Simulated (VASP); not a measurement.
# Si2B4W (an interface model) in VASP: single point with r2SCAN

Aim: the single point of Si2B4W (an interface model) with r2SCAN.

Program: VASP 6.6.1. These are calculated values, not measurements. Logs are shortened: lines on timing, memory, paths and dates and some standing lists are left out, and cuts for length are marked.

## (1) The structure

The cell holds a interface, 7 atoms: a = 2.762 Å, b = 3.859 Å, c = 7.091 Å, α = 90.28°, β = 89.12°, γ = 77.40°.

The cell was built by a generator and needn't be a form met in nature.

## (2) Single point, r2SCAN, collinear spin, zero start

The input, POSCAR:

```
Si2B4W
1.0
   -2.7618370000      0.0031710000     -0.0208920000
   -0.8379180000      3.7670590000      0.0098600000
   -0.0551840000     -0.0297530000     -7.0909880000
B Si W
4 2 1
Direct
    0.6635950000      0.0708380000      0.9418650000
    0.2027950000      0.0594070000      0.7522040000
    0.1892750000      0.5509460000      0.8873370000
    0.6829320000      0.5472960000      0.6913710000
    0.5257630000      0.7741430000      0.2888610000
    0.2926000000      0.3275350000      0.1120870000
    0.8419050000      0.2081780000      0.4978530000
```

The input, INCAR.step1:

```
SYSTEM = Si2B4W
PREC = Accurate ; ENCUT = 520
ISMEAR = -1 ; SIGMA = 0.1
LREAL = .FALSE. ; LASPH = .TRUE.
NELM = 150 ; ISPIN = 2
MAGMOM = 0 0 0 0 0 0 0 ; LMAXMIX = 4
NBANDS = 30 ; GGA = PE
ALGO = Normal ; EDIFF = 1E-4
LWAVE = .TRUE. ; LCHARG = .FALSE.
```

The input, INCAR.step2:

```
SYSTEM = Si2B4W
PREC = Accurate ; ENCUT = 520
EDIFF = 1E-6 ; ISMEAR = -1
SIGMA = 0.1 ; LREAL = .FALSE.
LASPH = .TRUE. ; NELM = 150
ALGO = Normal ; ISIF = 2
LWAVE = .FALSE. ; LCHARG = .TRUE.
ISPIN = 2 ; MAGMOM = 0 0 0 0 0 0 0
LORBIT = 11 ; LMAXMIX = 4
METAGGA = R2SCAN ; LMIXTAU = .TRUE.
LELF = .TRUE. ; LVHAR = .TRUE.
NBANDS = 30 ; ISTART = 1
```

The input, KPOINTS:

```
Automatic mesh
0
Gamma
  7 5 3
  0 0.5 0
```

Potentials or basis: VASP PAW PBE potentials, release 64 (B, Si, W_sv).

Command:

```console
> cat potpaw_PBE.64/B/POTCAR potpaw_PBE.64/Si/POTCAR potpaw_PBE.64/W_sv/POTCAR > POTCAR
> cp INCAR.step1 INCAR
> mpirun -np 1 vasp_std > vasp.out
> cp INCAR.step2 INCAR
> mpirun -np 1 vasp_std > vasp.out
```

OUTCAR:

```text
SYSTEM = Si2B4W
   PREC = Accurate
   ENCUT = 520
   EDIFF = 1E-6
   ISMEAR = -1
   LREAL = .FALSE.
   LASPH = .TRUE.
   NELM = 150
   ISIF = 2
   ISPIN = 2
   LORBIT = 11
   METAGGA = R2SCAN
   ISTART = 1

 ion  position               nearest neighbor table
   1  0.664  0.071  0.942-   6 1.73   2 1.87   2 1.98   3 2.06   6 2.50
   2  0.203  0.059  0.752-   1 1.87   1 1.98   7 2.10   3 2.11   4 2.15   4 2.16   7 2.66
   3  0.189  0.551  0.887-   6 1.81   4 1.93   4 1.99   1 2.06   2 2.11
   4  0.683  0.547  0.691-   7 1.87   3 1.93   3 1.99   2 2.15   2 2.16
   5  0.526  0.774  0.289-   6 2.33   6 2.45   7 2.53   7 2.64   7 2.66   6 2.71
   6  0.293  0.328  0.112-   1 1.73   3 1.81   5 2.33   5 2.45   1 2.50   5 2.71   7 3.07   7 3.14

   7  0.842  0.208  0.498-   4 1.87   2 2.10   5 2.53   5 2.64   2 2.66   5 2.66   6 3.07   6 3.14

  LATTYP: Found a triclinic cell.
 ALAT       =     4.2272050909
 B/A-ratio  =     0.9129287028
 C/A-ratio  =     1.6775304227
 COS(alpha) =     0.0049608264
 COS(beta)  =     0.0145521481
 COS(gamma) =     0.7703503584

  Lattice vectors:

 A1 = (   1.9239190000,   3.7638880000,   0.0307520000)
 A2 = (  -0.8379180000,   3.7670590000,   0.0098600000)
 A3 = (   0.0551840000,   0.0297530000,   7.0909880000)

Analysis of symmetry for initial positions (statically):
=====================================================================
 Subroutine PRICEL returns:
 Original cell was already a primitive cell.

 Routine SETGRP: Setting up the symmetry group for a
 triclinic supercell.

 Subroutine GETGRP returns: Found  1 space group operations
 (whereof  1 operations were pure point group operations)
 out of a pool of  2 trial point group operations.

The static configuration has the point symmetry C_1 .

Analysis of symmetry for dynamics (positions and initial velocities):
=====================================================================
 Subroutine PRICEL returns:
 Original cell was already a primitive cell.

 Routine SETGRP: Setting up the symmetry group for a
 triclinic supercell.

 Subroutine GETGRP returns: Found  1 space group operations
 (whereof  1 operations were pure point group operations)
 out of a pool of  2 trial point group operations.

The dynamic configuration has the point symmetry C_1 .

Analysis of structural, dynamic, and magnetic symmetry:
=====================================================================
 Subroutine PRICEL returns:
 Original cell was already a primitive cell.

 Routine SETGRP: Setting up the symmetry group for a
 triclinic supercell.

 Subroutine GETGRP returns: Found  1 space group operations
 (whereof  1 operations were pure point group operations)
 out of a pool of  2 trial point group operations.

The overall configuration has the point symmetry C_1 .

 Subroutine INISYM returns: Found  1 space group operations
 (whereof  1 operations are pure point group operations),
 and found     1 'primitive' translations

----------------------------------------------------------------------------------------

                                     Primitive cell

  volume of cell :      73.7501

  direct lattice vectors                    reciprocal lattice vectors
    -2.761837000  0.003171000 -0.020892000    -0.362194237 -0.080572191  0.003156766
    -0.837918000  3.767059000  0.009860000     0.000313316  0.265531690 -0.001116580
    -0.055184000 -0.029753000 -7.090988000     0.001067559  0.000606609 -0.141034925

  length of vectors
     2.761917838  3.859136860  7.091265143     0.371061327  0.265534223  0.141040270

  position of ions in fractional coordinates (direct lattice)
     0.663595000  0.070838000  0.941865000
     0.202795000  0.059407000  0.752204000
     0.189275000  0.550946000  0.887337000
     0.682932000  0.547296000  0.691371000
     0.525763000  0.774143000  0.288861000
     0.292600000  0.327535000  0.112087000
     0.841905000  0.208178000  0.497853000

  ion indices of the primitive-cell ions
   primitive index   ion index
                 1           1
                 2           2
                 3           3
                 4           4
[... 34 lines left out ...]
  0.285714  0.100000  0.000000      2.000000
  0.428571  0.100000  0.000000      2.000000
 -0.428571  0.100000 -0.000000      2.000000
 -0.285714  0.100000 -0.000000      2.000000
[... 16 lines left out ...]
 -0.428571  0.100000  0.333333      2.000000
 -0.285714  0.100000  0.333333      2.000000
 [... further k-points ...]
   k-points           NKPTS =     53   k-points in BZ     NKDIM =     53   number of bands    NBANDS=     30
   number of dos      NEDOS =    301   number of ions     NIONS =      7
   total plane-waves  NPLWV =  38880
   dimension x,y,z NGX =    24 NGY =   30 NGZ =   54
   dimension x,y,z NGXF=    48 NGYF=   60 NGZF=  108
   ions per type =               4   2   1
   NGX,Y,Z   is equivalent  to a cutoff of  14.45, 12.92, 12.66 a.u.
   NGXF,Y,Z  is equivalent  to a cutoff of  28.89, 25.85, 25.32 a.u.
 SYSTEM =  Si2B4W
   PREC   = accura    normal or accurate (medium, high low for compatibility)
   ISTART =      1    job   : 0-new  1-cont  2-samecut
   ICHARG =      0    charge: 1-file 2-atom 10-const
   ISPIN  =      2    spin polarized calculation?
   LNONCOLLINEAR =      F non collinear calculations
   LSORBIT =      F    spin-orbit coupling
   LASPH  =      T    aspherical Exc in radial PAW
   ENCUT  =  520.0 eV  38.22 Ry    6.18 a.u.   5.14  7.18 13.19*2*pi/ulx,y,z
   NELM   =    150;   NELMIN=  2; NELMDL=  0     # of ELM steps
   EDIFF  = 0.1E-05   stopping-criterion for ELM
   LREAL  =      F    real-space projection
[... 7 lines left out ...]
   TEBEG  =    0.0;   TEEND  =   0.0 temperature during run
   PSTRESS=    0.0 pullay stress
   NELECT =      34.0000    total number of electrons
   NUPDOWN=      -1.0000    fix difference up-down
   EMIN   =  10.00;   EMAX   =-10.00  energy-range for DOS
   EFERMI =   0.00;   METHOD = LEGACY
   ISMEAR =    -1;   SIGMA  =   0.10  broadening in eV -4-tet -1-fermi 0-gaus
   EFERMI_NEDOS =   21; number of points for ismear=-14 and -15
   IALGO  =     38    algorithm
   IMIX   =      4    mixing-type and parameters
     AMIX     =   0.40;   BMIX     =  1.00
     AMIX_MAG =   1.60;   BMIX_MAG =  1.00
  volume/ion in A,a.u.               =      10.54        71.10
  Fermi-wavevector in a.u.,A,eV,Ry     =   1.264679  2.389896 21.761322  1.599412
  Thomas-Fermi vector in A             =   2.397971
   LORBIT       =     11    0 simple, 1 ext, 2 COOP (PROOUT), +10 PAW based schemes
   METAGGA = R2SCAN    functional components
   LHFCALC =     F    Hartree Fock is set to
   AEXX    =    0.0000 exact exchange contribution
   IVDW    =     0    specifies the selected vdW correction
   LEPSILON=     F    determine dielectric tensor
   LRPA    =     F    only Hartree local field effects (RPA)
 spin polarized calculation
  energy-cutoff  :      520.00
  volume of cell :       73.75
 maximum number of plane-waves:      2009
 NGX is ok and might be reduce to    24
   NGX = 11   NGY = 15   NGZ = 27

 number of electron      34.0000001 magnetization       0.0000002

 number of electron      34.0000001 magnetization      -0.0000000

 Free energy of the ion-electron system (eV)
  ---------------------------------------------------
  ext. energy  EPLUGINS =         0.00000000
  ---------------------------------------------------
  free energy    TOTEN  =       -88.32820234 eV

  energy without entropy =      -88.23761565  energy(sigma->0) =      -88.28290899

 E-fermi :   8.9708     XC(G=0): -12.7661

 val. band max:        8.9680297363   @ k =   0.2857   0.3000   0.0000
 cond. band min:       8.9804500694   @ k =   0.0000   0.5000  -0.0000
 fundamental gap:      0.0124203331
 Fermi energy:         8.9708491753

 spin component 1

 k-point     1 :       0.0000    0.1000    0.0000
  band No.  band energies     occupation
      1     -66.5742      1.00000
      2     -30.4404      1.00000
      3     -30.3425      1.00000
      4     -29.7846      1.00000
      5      -6.8449      1.00000
      6      -3.6670      1.00000
[... 757 lines left out ...]
     28      16.6184      0.00000
     29      17.6449      0.00000

 [... further k-points ...]

 spin component 2

 k-point     1 :       0.0000    0.1000    0.0000
  band No.  band energies     occupation
      1     -66.5742      1.00000
      2     -30.4404      1.00000
      3     -30.3425      1.00000
      4     -29.7846      1.00000
      5      -6.8449      1.00000
      6      -3.6670      1.00000
[... 757 lines left out ...]
     28      16.6184      0.00000
     29      17.6449      0.00000

 [... further k-points ...]

 [bands above 29 left out]

------------------------ aborting loop because EDIFF is reached ----------------------------------------

  FORCE on cell =-STRESS in cart. coord.  units (eV):
  Direction    XX          YY          ZZ          XY          YZ          ZX
  --------------------------------------------------------------------------------------
  -------------------------------------------------------------------------------------
  Total        2.7072726      7.8221685     14.7680776      2.0005811     -8.3672965     -0.4323177
  in kB       58.8138616    169.9318873    320.8275705     43.4614162   -181.7744648     -9.3918411
  external PRESSURE =     183.1911064 kB  Pullay stress =       0.0000000 kB

 VOLUME and BASIS-vectors are now :
 -----------------------------------------------------------------------------
  energy-cutoff  :      520.00
  volume of cell :       73.75
      direct lattice vectors                 reciprocal lattice vectors
    -2.761837000  0.003171000 -0.020892000    -0.362194237 -0.080572191  0.003156766
    -0.837918000  3.767059000  0.009860000     0.000313316  0.265531690 -0.001116580
    -0.055184000 -0.029753000 -7.090988000     0.001067559  0.000606609 -0.141034925

 POSITION                                       TOTAL-FORCE (eV/Angst)
 -----------------------------------------------------------------------------------
     -1.94407      0.24093     -6.69192        -2.595467     -3.006418      5.140353
     -0.65137      0.20205     -5.33752        -0.982339     -0.459629     -2.358480
     -1.03336      2.04965     -6.29062         0.213538      2.322741      4.704607
     -2.38289      2.04329     -4.91137         0.640448      3.734751     -5.575184
     -2.11668      2.90932     -2.05166         0.102631     -0.330199     -0.692524
     -1.08875      1.23144     -0.79769         2.447262      1.562622     -6.644588
     -2.52711      0.77208     -3.54581         0.173927     -3.823869      5.425816
 -----------------------------------------------------------------------------------
    total drift:                                0.000007     -0.000072     -0.000195

  FREE ENERGIE OF THE ION-ELECTRON SYSTEM (eV)
  ---------------------------------------------------
  free  energy   TOTEN  =       -88.3282023412 eV

  energy  without entropy=      -88.2376156470  energy(sigma->0) =      -88.28290899

 total charge

# of ion       s       p       d       tot
------------------------------------------
    1        0.768   1.094   0.000   1.862
    2        0.706   1.050   0.000   1.756
    3        0.747   1.060   0.000   1.807
    4        0.786   1.054   0.000   1.841
    5        0.776   0.887   0.000   1.663
    6        0.776   1.031   0.000   1.807
    7        2.415   6.308   3.680  12.403
--------------------------------------------------
tot          6.974  12.485   3.680  23.139

 magnetization (x)

# of ion       s       p       d       tot
------------------------------------------
    1       -0.000   0.000   0.000   0.000
    2        0.000   0.000   0.000   0.000
    3        0.000  -0.000   0.000  -0.000
    4       -0.000  -0.000   0.000  -0.000
    5        0.000  -0.000   0.000  -0.000
    6       -0.000  -0.000   0.000  -0.000
    7       -0.000  -0.000  -0.000  -0.000
--------------------------------------------------
tot          0.000   0.000  -0.000  -0.000
```

Run time: 14 min. Hardware: 1 thread of Intel Xeon Platinum 8375C at 2.90GHz (Ice Lake), shared host; peak memory 0.35 GiB.

What came out:

```yaml
Free_energy: -88.3282 eV
Pressure: 18.3 GPa
Largest_force: 7.251 eV/Å
Band_gap_on_the_k_mesh: none (metal or under the smearing width)
Net_moment: 0.00 μB per cell
Valence_electrons_inside_the_program's_atomic_spheres: B 1.86, 1.76, 1.81, 1.84; Si 1.66, 1.81; W 12.40
```

Forces on the atoms (eV/Å):
```
B   -2.595 -3.006  5.140
B   -0.982 -0.460 -2.358
B    0.214  2.323  4.705
B    0.640  3.735 -5.575
Si   0.103 -0.330 -0.693
Si   2.447  1.563 -6.645
W    0.174 -3.824  5.426
```

Stress tensor (GPa, compression positive):
```
  5.88   4.35  -0.94
  4.35  16.99 -18.18
 -0.94 -18.18  32.08
```

Caveat: so large a pressure means that the cell lies far from this level's equilibrium, or that cutoff or potentials fall short; the potentials were made for another functional, which shifts forces and pressure.
